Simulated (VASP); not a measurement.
Here is a VASP 6.6.1 calculation.

Contents of INCAR:

```
SYSTEM = Al6Si4SnTe2Au
PREC = Accurate
ENCUT = 520
EDIFF = 1E-6
ISMEAR = -1
SIGMA = 0.05
LREAL = .False.
LASPH = .True.
NELM = 100
ALGO = Fast
ISIF = 2
LWAVE = .False.
LCHARG = .False.
GGA = PE
NBANDS = 48
```

The input KPOINTS:

```
regular mesh
0
Gamma
  4 4 1
  0 0 0
```

POSCAR

```
Al6Si4SnTe2Au
1.0
    1.9791280000      3.7945950000      0.0825590000
   -2.1303540000      3.8819050000      0.1098760000
   -0.0594060000     -2.1122140000     16.8096530000
Au Te Si Al Sn
1 2 4 6 1
Direct
    0.0175097169      0.0143167629      0.0065346588
    0.5045691609      0.4302301023      0.3091528607
    0.5720907433      0.5773716452      0.7002796830
    0.1645158786      0.0700018372      0.3983316141
    0.8455701548      0.8558410877      0.6030213222
    0.7735895791      0.7563323747      0.2066474211
    0.2130257530      0.2627171358      0.7930803508
    0.6921636075      0.6562334049      0.0379409000
    0.2153144297      0.3266563435      0.9307674087
    0.8095319506      0.8330982400      0.4473316225
    0.1764011508      0.1997521807      0.5582028687
    0.0925249200      0.0366503861      0.1632892861
    0.9575181306      0.9042817818      0.8580889442
    0.3609829392      0.3872149475      0.0944774993
```

Potentials or basis: VASP PAW PBE potentials, release 64 (Au, Te, Si, Al, Sn_d).

Command:

```console
$ cat potpaw_PBE.64/Au/POTCAR potpaw_PBE.64/Te/POTCAR potpaw_PBE.64/Si/POTCAR potpaw_PBE.64/Al/POTCAR potpaw_PBE.64/Sn_d/POTCAR > POTCAR
$ mpirun -np 1 vasp_std > vasp.out
```

Q: What does it give for the largest force?

A: 2.538 eV/Å.

Q: Predict the pressure.

A: 11.8 GPa.

Stress tensor (GPa, compression positive):
```
11.88 -0.43  0.23
-0.43 10.12 -1.74
 0.23 -1.74 13.39
```

Caveat: the k mesh is coarse (spacing up to 0.44 Å⁻¹), so the values aren't converged. The run has no spin-orbit coupling, so splittings on Au, Te are missing.

Time and hardware: the PBE single point behind this (14 atoms in its input) needed 2.3 min of wall time on one MPI rank of AMD EPYC 9R45 (Zen 5). The host was shared, so the time is rough.
